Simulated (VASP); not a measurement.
These are PBEsol GGA, VASP's PBE PAW potentials (set 64) (plane waves; VASP 6.6.1) values and carry that method's errors.

Input for VASP

INCAR:
```
# general
SYSTEM   =  Cr
PREC     =  Accurate
ENCUT    =  500   # plane-wave cut-off (eV)
LREAL    =  F
LASPH    =  T   # aspherical one-centre terms

# electronic loop
EDIFF    =  1E-6   # SCF stop (eV)
NELM     =  100   # most electronic steps
ALGO     =  Normal
LMAXMIX  =  4

# smearing
ISMEAR   =  1   # Methfessel-Paxton
SIGMA    =  0.1   # width (eV)

# functional
GGA      =  PS

# ions
IBRION   =  2
NSW      =  40   # most ionic steps
ISIF     =  3   # ions, shape and volume
EDIFFG   =  -0.02   # ionic stop
PSTRESS  =  300   # kbar

# output
LWAVE    =  F
LCHARG   =  F
```

KPOINTS:
```
Automatic mesh
0
Gamma
13 13 13
0 0 0
```

File POSCAR:
```
Cr
1
    2.7315188894     0.0000000000     0.0000000000
    0.0000000000     2.7315188894     0.0000000000
   -0.0000000000     0.0000000000     2.7315188894
Cr
2
Direct
  0.0000000000   0.0000000000   0.0000000000
  0.5000000000   0.5000000000   0.5000000000
```

POTCAR, in this order: Cr_pv (PBE.64 set). Program: vasp_std.

Output

File OSZICAR:
```
       N       E                     dE             d eps       ncg     rms          rms(c)
DAV:   1     0.224006875514E+03    0.22401E+03   -0.13982E+04  2688   0.184E+03
DAV:   2    -0.158155154014E+02   -0.23982E+03   -0.23801E+03  2888   0.500E+02
DAV:   3    -0.235371726497E+02   -0.77217E+01   -0.76887E+01  3352   0.104E+02
DAV:   4    -0.236457486829E+02   -0.10858E+00   -0.10856E+00  3280   0.121E+01
DAV:   5    -0.236487510067E+02   -0.30023E-02   -0.30021E-02  3560   0.163E+00    0.229E+01
DAV:   6    -0.203952002537E+02    0.32536E+01   -0.16204E+01  2800   0.509E+01    0.232E+00
DAV:   7    -0.203446151181E+02    0.50585E-01   -0.23070E-01  2848   0.508E+00    0.138E+00
DAV:   8    -0.203199145145E+02    0.24701E-01   -0.28298E-02  3272   0.255E+00    0.282E-01
DAV:   9    -0.203192978506E+02    0.61666E-03   -0.40020E-03  2944   0.603E-01    0.877E-02
DAV:  10    -0.203193080326E+02   -0.10182E-04   -0.17168E-04  3664   0.138E-01    0.378E-02
DAV:  11    -0.203192965307E+02    0.11502E-04   -0.60752E-05  2880   0.100E-01    0.309E-03
DAV:  12    -0.203192991925E+02   -0.26618E-05   -0.73041E-07  1656   0.104E-02    0.260E-03
DAV:  13    -0.203192989233E+02    0.26920E-06   -0.13204E-07  1360   0.403E-03
   1 F= -.16503168E+02 E0= -.16503248E+02  d E =-.165032E+02
```

**OUTCAR**
```
------------------------ aborting loop because EDIFF is reached ----------------------------------------
  FORCE on cell =-STRESS in cart. coord.  units (eV):
  Direction    XX          YY          ZZ          XY          YZ          ZX
  --------------------------------------------------------------------------------------
  Total        3.8094077      3.8094077      3.8094077      0.0000000      0.0000000      0.0000000
  in kB      299.4714443    299.4714443    299.4714443      0.0000000      0.0000000      0.0000000
  external PRESSURE =      -0.5285557 kB  Pullay stress =     300.0000000 kB
  volume of cell :       20.38
      direct lattice vectors                 reciprocal lattice vectors
     2.731518889  0.000000000  0.000000000     0.366096681  0.000000000  0.000000000
     0.000000000  2.731518889  0.000000000     0.000000000  0.366096681  0.000000000
     0.000000000  0.000000000  2.731518889     0.000000000  0.000000000  0.366096681
 POSITION                                       TOTAL-FORCE (eV/Angst)
 -----------------------------------------------------------------------------------
      0.00000      0.00000      0.00000        -0.000000     -0.000000     -0.000000
      1.36576      1.36576      1.36576         0.000000      0.000000      0.000000
 -----------------------------------------------------------------------------------
    total drift:                               -0.000000      0.000000      0.000000
  FREE ENERGIE OF THE ION-ELECTRON SYSTEM (eV)
  ---------------------------------------------------
  free  energy   TOTEN  =       -20.3192989233 eV

  energy  without entropy=      -20.3195387030  energy(sigma->0) =      -20.31937885
  enthalpy is  TOTEN    =       -16.5031677294 eV   P V=        3.8161311939

 reached required accuracy - stopping structural energy minimisation
```
(Selected blocks of OUTCAR.)

The crystal is non-magnetic bcc Cr in its two-atom cubic cell. It was relaxed first under an external pressure of 30 GPa. The run is not spin-polarised, so no magnetic state was tried.
